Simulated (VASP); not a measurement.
# CrO2: structure and properties in VASP, part 7 of 12

What structure and properties does optB86b-vdW + U give CrO2, and how near are they to the measured ones? The start is a cell from a database of measured crystal structures.

VASP 6.6.1, plane waves and PAW; the level of theory is named at each step.

Still holding for the runs below: The magnetic order is the lowest of the few collinear ones that converged above; longer or canted patterns were not tried. The k-mesh is coarse for a metal.

So far, gap on the k-mesh (eV): step 3 (magnetic order: antiferromagnetic within the cell) 0.326; step 6 (magnetic order: antiferromagnetic, q = (1/2, 1/2, 0)) 0.448. The relaxed cell has a = 4.447, c = 2.967 Å (conventional setting).

### Step 9. Second relaxation

Level of this step: optB86b-vdW, DFT+U (Cr d 4 eV), spin-polarised from a ferromagnetic start; plane waves and PAW (Cr_pv, O) (VASP).

The basis stayed that of the start cell while the cell moved. A rerun from the cell reached resets it; the error of the finite cutoff stays.

INCAR

```
SYSTEM = CrO2
PREC = Accurate
ENCUT = 520
EDIFF = 1E-06
NELM = 100
ISMEAR = 0
SIGMA = 0.05
LREAL = .FALSE.
ALGO = Normal
GGA = MK
AGGAC = 0
LUSE_VDW = .TRUE.
PARAM1 = 0.1234
PARAM2 = 1
LASPH = .TRUE.
NBANDS = 36
ISPIN = 2
MAGMOM = 2.37 2.37 -0.19 -0.19 -0.19 -0.19
LDAU = .TRUE.
LDAUTYPE = 2
LDAUL = 2 -1
LDAUU = 4 0
LDAUJ = 0 0
LDAUPRINT = 1
LMAXMIX = 4
LORBIT = 11
LWAVE = .FALSE.
LCHARG = .FALSE.
KPAR = 8
IBRION = 2
NSW = 60
ISIF = 3
EDIFFG = -0.01
```

POSCAR

```
CrO2
1.0
    4.4468195504      0.0000000000      0.0000000000
    0.0000000000      4.4468195504      0.0000000000
    0.0000000000      0.0000000000      2.9670365431
Cr O
2 4
Direct
    0.0000000000      0.0000000000      0.0000000000
    0.5000000000      0.5000000000      0.5000000000
    0.3012741296      0.3012741296      0.0000000000
    0.1987258704      0.8012741296      0.5000000000
    0.6987258704      0.6987258704      0.0000000000
    0.8012741296      0.1987258704      0.5000000000
```

KPOINTS

```
Automatic mesh
0
Gamma
5 5 8
0 0 0
```

Potentials, in the order of the species: Cr_pv and O (PBE family, release 64).

Command:

```sh
$ mpirun -np 8 vasp_std
```

Output:

```text
[... set-up lines as in an earlier step ...]
 entering main loop
       N       E                     dE             d eps       ncg     rms          rms(c)
DAV:   1     0.606451974002E+03    0.60645E+03   -0.25754E+04  4320   0.148E+03
DAV:   2     0.483310775232E+01   -0.60162E+03   -0.55488E+03  4624   0.454E+02
DAV:   3    -0.458722399047E+02   -0.50705E+02   -0.49842E+02  4708   0.144E+02
DAV:   4    -0.467740844888E+02   -0.90184E+00   -0.89854E+00  4940   0.199E+01
DAV:   5    -0.467961431521E+02   -0.22059E-01   -0.21986E-01  5664   0.282E+00    0.393E+01
DAV:   6    -0.377251603365E+02    0.90710E+01   -0.77990E+01  5112   0.845E+01    0.343E+01
DAV:   7    -0.329780680439E+02    0.47471E+01   -0.43202E+01  4900   0.700E+01    0.172E+01
DAV:   8    -0.323584999393E+02    0.61957E+00   -0.33806E+00  4780   0.142E+01    0.706E+00
DAV:   9    -0.321939973150E+02    0.16450E+00   -0.99481E-01  5232   0.122E+01    0.354E+00
DAV:  10    -0.321902658772E+02    0.37314E-02   -0.37468E-01  4760   0.521E+00    0.158E+00
DAV:  11    -0.321952916920E+02   -0.50258E-02   -0.24290E-02  4660   0.102E+00    0.822E-01
DAV:  12    -0.321951926709E+02    0.99021E-04   -0.29911E-03  4852   0.504E-01    0.313E-01
DAV:  13    -0.321955881701E+02   -0.39550E-03   -0.13313E-03  4980   0.268E-01    0.158E-01
DAV:  14    -0.321956620442E+02   -0.73874E-04   -0.18486E-04  4840   0.103E-01    0.103E-01
DAV:  15    -0.321957517426E+02   -0.89698E-04   -0.24592E-04  5088   0.114E-01    0.424E-02
DAV:  16    -0.321957688911E+02   -0.17148E-04   -0.46481E-05  4628   0.420E-02    0.311E-02
DAV:  17    -0.321957729642E+02   -0.40730E-05   -0.29990E-05  4652   0.595E-02    0.113E-02
DAV:  18    -0.321957759225E+02   -0.29583E-05   -0.65450E-06  4416   0.190E-02    0.826E-03
DAV:  19    -0.321957755753E+02    0.34724E-06   -0.14426E-06  3076   0.133E-02
   1 F= -.32195776E+02 E0= -.32195180E+02  d E =-.321958E+02  mag=     4.0000
 curvature:   0.00 expect dE= 0.000E+00 dE for cont linesearch  0.000E+00
 trial: gam= 0.00000 g(F)=  0.177E-04 g(S)=  0.119E-03 ort = 0.000E+00 (trialstep = 0.100E+01)
 search vector abs. value=  0.137E-03
 bond charge predicted
       N       E                     dE             d eps       ncg     rms          rms(c)
DAV:   1    -0.321969607127E+02   -0.11848E-02   -0.31669E-02  4328   0.158E+00    0.342E-01
DAV:   2    -0.321961131287E+02    0.84758E-03   -0.41419E-03  4492   0.783E-01    0.285E-01
DAV:   3    -0.321958087455E+02    0.30438E-03   -0.95569E-04  5464   0.356E-01    0.910E-02
DAV:   4    -0.321957704784E+02    0.38267E-04   -0.35748E-04  4440   0.131E-01    0.345E-02
DAV:   5    -0.321957643747E+02    0.61036E-05   -0.13129E-05  4708   0.244E-02    0.204E-02
DAV:   6    -0.321957620957E+02    0.22790E-05   -0.97089E-06  4676   0.286E-02    0.917E-03
DAV:   7    -0.321957620125E+02    0.83236E-07   -0.18077E-06  2856   0.922E-03
   2 F= -.32195762E+02 E0= -.32195163E+02  d E =0.135628E-04  mag=     4.0000
 trial-energy change:    0.000014  1 .order    0.000001   -0.000137    0.000138
 step:   0.4288(harm=  0.4976)  dis= 0.00014  next Energy=   -32.195804 (dE=-0.284E-04)
 bond charge predicted
       N       E                     dE             d eps       ncg     rms          rms(c)
DAV:   1    -0.321961910035E+02   -0.42891E-03   -0.10382E-02  4332   0.901E-01    0.195E-01
DAV:   2    -0.321959182845E+02    0.27272E-03   -0.13317E-03  4492   0.443E-01    0.160E-01
DAV:   3    -0.321958166287E+02    0.10166E-03   -0.31250E-04  5432   0.202E-01    0.528E-02
DAV:   4    -0.321958015973E+02    0.15031E-04   -0.11519E-04  4444   0.766E-02    0.196E-02
DAV:   5    -0.321958020208E+02   -0.42350E-06   -0.42677E-06  4156   0.141E-02
   3 F= -.32195802E+02 E0= -.32195204E+02  d E =-.264455E-04  mag=     4.0000
 curvature:  -0.24 expect dE=-0.666E-05 dE for cont linesearch -0.639E-05
 trial: gam=-0.23810 g(F)=  0.245E-05 g(S)=  0.248E-04 ort = 0.599E-04 (trialstep = 0.886E+00)
 search vector abs. value=  0.651E-05
 reached required accuracy - stopping structural energy minimisation
```

Run time: 1.7 min. Hardware: 8 MPI ranks of Intel Xeon 6975P-C (Granite Rapids), shared host; peak memory 3.8 GiB; 11 min of CPU time.

Parts of OUTCAR (step 9):

```text
   ENCUT  =  520.0 eV  38.22 Ry    6.18 a.u.   8.27  8.27  5.52*2*pi/ulx,y,z

   NELECT =      48.0000    total number of electrons

atom =   1  type =  1  l = 2

 onsite density matrix

spin component  1

  0.6005  0.0000  0.2450  0.0000 -0.0000
  0.0000  0.6339  0.0000  0.2487  0.0000
  0.2450  0.0000  0.7819  0.0000  0.0000
  0.0000  0.2487  0.0000  0.6339  0.0000
 -0.0000  0.0000  0.0000  0.0000  0.5167

spin component  2

  0.2245  0.0000 -0.1096  0.0000  0.0000
  0.0000  0.1776  0.0000 -0.0994  0.0000
 -0.1096  0.0000  0.1271  0.0000  0.0000
  0.0000 -0.0994  0.0000  0.1776  0.0000
  0.0000  0.0000  0.0000  0.0000  0.0940

 occupancies and eigenvectors

  o =  0.0559  v =  0.0000  0.0000  0.0000  0.0000  0.0000 -0.5451 -0.0000 -0.8384  0.0000  0.0000      0.0000  0.0000  0.0000  0.0000  0.0000  0.0000  0.0000  0.0000  0.0000  0.0000
  o =  0.0782  v =  0.0000  0.0000  0.0000  0.0000  0.0000  0.0000  0.7071  0.0000  0.7071  0.0000      0.0000  0.0000  0.0000  0.0000  0.0000  0.0000  0.0000  0.0000  0.0000  0.0000
  o =  0.0940  v =  0.0000  0.0000  0.0000  0.0000  0.0000 -0.0000  0.0000 -0.0000  0.0000 -1.0000      0.0000  0.0000  0.0000  0.0000  0.0000  0.0000  0.0000  0.0000  0.0000  0.0000
  o =  0.2770  v =  0.0000  0.0000  0.0000  0.0000  0.0000  0.0000  0.7071  0.0000 -0.7071  0.0000      0.0000  0.0000  0.0000  0.0000  0.0000  0.0000  0.0000  0.0000  0.0000  0.0000
  o =  0.2957  v =  0.0000  0.0000  0.0000  0.0000  0.0000 -0.8384 -0.0000  0.5451  0.0000  0.0000      0.0000  0.0000  0.0000  0.0000  0.0000  0.0000  0.0000  0.0000  0.0000  0.0000
  o =  0.3852  v =  0.0000 -0.7071 -0.0000  0.7071 -0.0000  0.0000  0.0000  0.0000  0.0000  0.0000      0.0000  0.0000  0.0000  0.0000  0.0000  0.0000  0.0000  0.0000  0.0000  0.0000
  o =  0.4300  v = -0.8208  0.0000  0.5713  0.0000 -0.0000  0.0000  0.0000  0.0000  0.0000  0.0000      0.0000  0.0000  0.0000  0.0000  0.0000  0.0000  0.0000  0.0000  0.0000  0.0000
  o =  0.5167  v =  0.0000 -0.0000  0.0000  0.0000  1.0000  0.0000  0.0000  0.0000  0.0000  0.0000      0.0000  0.0000  0.0000  0.0000  0.0000  0.0000  0.0000  0.0000  0.0000  0.0000
  o =  0.8827  v =  0.0000 -0.7071  0.0000 -0.7071  0.0000  0.0000  0.0000  0.0000  0.0000  0.0000      0.0000  0.0000  0.0000  0.0000  0.0000  0.0000  0.0000  0.0000  0.0000  0.0000
  o =  0.9525  v = -0.5713  0.0000 -0.8208  0.0000  0.0000  0.0000  0.0000  0.0000  0.0000  0.0000      0.0000  0.0000  0.0000  0.0000  0.0000  0.0000  0.0000  0.0000  0.0000  0.0000

atom =   2  type =  1  l = 2

 onsite density matrix

spin component  1

  0.6005  0.0000 -0.2450  0.0000 -0.0000
  0.0000  0.6339  0.0000 -0.2487  0.0000
 -0.2450  0.0000  0.7819  0.0000 -0.0000
  0.0000 -0.2487  0.0000  0.6339  0.0000
 -0.0000  0.0000 -0.0000  0.0000  0.5167

spin component  2

  0.2245  0.0000  0.1096  0.0000  0.0000
  0.0000  0.1776  0.0000  0.0994  0.0000
  0.1096  0.0000  0.1271  0.0000 -0.0000
  0.0000  0.0994  0.0000  0.1776  0.0000
  0.0000  0.0000 -0.0000  0.0000  0.0940

 occupancies and eigenvectors

  o =  0.0559  v =  0.0000  0.0000  0.0000  0.0000  0.0000 -0.5451 -0.0000  0.8384  0.0000  0.0000      0.0000  0.0000  0.0000  0.0000  0.0000  0.0000  0.0000  0.0000  0.0000  0.0000
  o =  0.0782  v =  0.0000  0.0000  0.0000  0.0000  0.0000  0.0000 -0.7071  0.0000  0.7071 -0.0000      0.0000  0.0000  0.0000  0.0000  0.0000  0.0000  0.0000  0.0000  0.0000  0.0000
  o =  0.0940  v =  0.0000  0.0000  0.0000  0.0000  0.0000 -0.0000  0.0000  0.0000  0.0000 -1.0000      0.0000  0.0000  0.0000  0.0000  0.0000  0.0000  0.0000  0.0000  0.0000  0.0000
  o =  0.2770  v =  0.0000  0.0000  0.0000  0.0000  0.0000  0.0000  0.7071  0.0000  0.7071  0.0000      0.0000  0.0000  0.0000  0.0000  0.0000  0.0000  0.0000  0.0000  0.0000  0.0000
  o =  0.2957  v =  0.0000  0.0000  0.0000  0.0000  0.0000 -0.8384 -0.0000 -0.5451  0.0000  0.0000      0.0000  0.0000  0.0000  0.0000  0.0000  0.0000  0.0000  0.0000  0.0000  0.0000
  o =  0.3852  v = -0.0000 -0.7071 -0.0000 -0.7071 -0.0000  0.0000  0.0000  0.0000  0.0000  0.0000      0.0000  0.0000  0.0000  0.0000  0.0000  0.0000  0.0000  0.0000  0.0000  0.0000
  o =  0.4300  v =  0.8208 -0.0000  0.5713 -0.0000  0.0000  0.0000  0.0000  0.0000  0.0000  0.0000      0.0000  0.0000  0.0000  0.0000  0.0000  0.0000  0.0000  0.0000  0.0000  0.0000
  o =  0.5167  v = -0.0000 -0.0000 -0.0000 -0.0000  1.0000  0.0000  0.0000  0.0000  0.0000  0.0000      0.0000  0.0000  0.0000  0.0000  0.0000  0.0000  0.0000  0.0000  0.0000  0.0000
  o =  0.8827  v = -0.0000 -0.7071  0.0000  0.7071  0.0000  0.0000  0.0000  0.0000  0.0000  0.0000      0.0000  0.0000  0.0000  0.0000  0.0000  0.0000  0.0000  0.0000  0.0000  0.0000
  o =  0.9525  v = -0.5713  0.0000  0.8208 -0.0000 -0.0000  0.0000  0.0000  0.0000  0.0000  0.0000      0.0000  0.0000  0.0000  0.0000  0.0000  0.0000  0.0000  0.0000  0.0000  0.0000

 E-fermi :   4.7747

 spin component 1
 k-point     1 :       0.0000    0.0000    0.0000
  band No.  band energies     occupation
    ...
     22       2.6645      1.00000
     23       3.6440      1.00000
     24       3.7750      1.00000
     25       4.2851      1.00000
     26       4.2851      1.00000
     27       4.8560      0.01072
     28       6.1203      0.00000
     29       6.2352      0.00000
     30       8.8128      0.00000
     31       8.8128      0.00000
    ...

 k-point     2 :       0.2000    0.0000    0.0000
  band No.  band energies     occupation
    ...
     23       3.1991      1.00000
     24       3.9784      1.00000
     25       4.0011      1.00000
     26       4.4569      1.00000
     27       4.7368      0.85759
     28       5.9645      0.00000
     29       6.8644      0.00000
     30       8.7176      0.00000
     31       8.7486      0.00000
     32       9.3600      0.00000
    ...

Total vdW correction in eV:      8.6849251

  Total        0.0303464      0.0303464      0.0352908      0.0000000      0.0000000      0.0000000
  in kB        0.8281182      0.8281182      0.9630441      0.0000000      0.0000000      0.0000000
  external PRESSURE =       0.8730935 kB  Pullay stress =       0.0000000 kB

 POSITION                                       TOTAL-FORCE (eV/Angst)
 -----------------------------------------------------------------------------------
      0.00000      0.00000      0.00000         0.000000      0.000000      0.000000
      2.22383      2.22383      1.48400         0.000000      0.000000      0.000000
      1.33982      1.33982      0.00000        -0.002520     -0.002520      0.000000
      0.88400      3.56365      1.48400         0.002520     -0.002520      0.000000
      3.10783      3.10783      0.00000         0.002520      0.002520      0.000000
      3.56365      0.88400      1.48400        -0.002520      0.002520      0.000000
 -----------------------------------------------------------------------------------
    total drift:                               -0.000000      0.000000     -0.000000

  FREE ENERGIE OF THE ION-ELECTRON SYSTEM (eV)
  ---------------------------------------------------
  free  energy   TOTEN  =       -32.1958020208 eV

  energy  without entropy=      -32.1946067084  energy(sigma->0) =      -32.19520436

Total vdW correction in eV:      8.6848870

 magnetization (x)
# of ion       s       p       d       tot
------------------------------------------
    1        0.019   0.033   2.362   2.415
    2        0.019   0.033   2.362   2.415
    3       -0.006  -0.202   0.000  -0.208
    4       -0.006  -0.202   0.000  -0.208
    5       -0.006  -0.202   0.000  -0.208
    6       -0.006  -0.202   0.000  -0.208
--------------------------------------------------
tot          0.013  -0.742   4.725   3.996

[... 6 parts as in an earlier step ...]

[... 16 further parts left out ...]
```

CONTCAR:

```
CrO2
   1.00000000000000
     4.4476506006674912    0.0000000000000000    0.0000000000000000
     0.0000000000000000    4.4476506006674912    0.0000000000000000
     0.0000000000000000    0.0000000000000000    2.9680057720930439
  Cr              O
     2     4
Direct
     0.0000000000000000    0.0000000000000000    0.0000000000000000
     0.5000000000000000    0.5000000000000000    0.5000000000000000
     0.3012426248711146    0.3012426248711146    0.0000000000000000
     0.1987573751288854    0.8012426248711146    0.5000000000000000
     0.6987573751288854    0.6987573751288854    0.0000000000000000
     0.8012426248711146    0.1987573751288854    0.5000000000000000
```

Little changed from the start: no atom moved by 0.005 Å and no cell edge by 0.1 %.

Numbers from this step:

```yaml
free_energy_toten: -32.20 eV
energy_at_zero_smearing: -32.20 eV
fermi_energy: 4.775 eV
pressure: 0.08731 GPa
scf_cycles_over_all_ionic_steps: 31
```

It ends with a largest force of 0.004 eV/Å and a pressure of 0.09 GPa. The volume moved by only 0.07 %, so the volume is settled.

(Part 7 of 12 ends here.)

[Lines on the potential files, build, host, timing and source positions are cut from VASP's logs without a mark.]

[Logs are printed without paths, hosts, clocks, repeated set-up lines and the standing remarks that a program may print on its own settings, such as how far it seeks lower states.]

[Hosts, paths, dates, database ids (printed as entryN), source tags and the programs' standing remarks are cut or masked in the printed files.]

[A measured line is paired with the nearest computed mode of its activity, which favours agreement.]

[In band tables of VASP the shares of atoms and orbitals are scaled to a sum of 1 inside the atoms' spheres.]
